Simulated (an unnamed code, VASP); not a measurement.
One calculation of Nb2S2N, two programs

```
CELL_PARAMETERS angstrom
3.13255 0.00000 0.00000
-1.56627 2.71287 0.00000
0.00000 0.00000 36.11224
ATOMIC_POSITIONS crystal
Nb 0.33333 0.66667 0.50688
Nb 0.66667 0.33333 0.43463
N 0.00000 0.00000 0.47075
S 0.00000 0.00000 0.55280
S 0.00000 0.00000 0.38871
```

The cell was built by a generator and needn't be a form met in nature.

Alike in both runs: functional PBE; dispersion D3(BJ); k mesh 9 × 9 × 1; occupations gaussian, width 0.1 eV; no spin polarisation.

The unnamed code relaxed the structure, and its values are those at the end. VASP's run is a single point on that final structure, the one shown.

```csv
,VASP,unnamed code
version,VASP 6.6.1,unnamed code
potentials or method,"VASP PAW PBE potentials, release 64 (Nb_sv, N, S)","scalar-relativistic, plane waves, PAW"
plane-wave cutoff (eV),520,420
valence electrons in the cell,43,43
```

```csv
,VASP,unnamed code,unnamed code less VASP
gap on the k mesh at the Fermi level (eV),none,none,-
rms of the force components (eV/Å),0.019,0.000,-0.0186
```

A gap of «none» marks a metal or a gap that the smearing closes. The unnamed code warned: «slab_cell_height_set».

Run times:

- unnamed code: 76 s of wall time on 1 thread of an Arm Neoverse V1, started by `dft run input.yaml --threads 1 --pin off --max-ram 3072MiB --backend cpu --events-out ev --progress --plain --runs-dir out`.

Each run was timed once on a host shared with other jobs, which can slow it. The unnamed code's time covers its whole relaxation, of 9 steps. The unnamed code was a development build. These times show the scale of the cost.
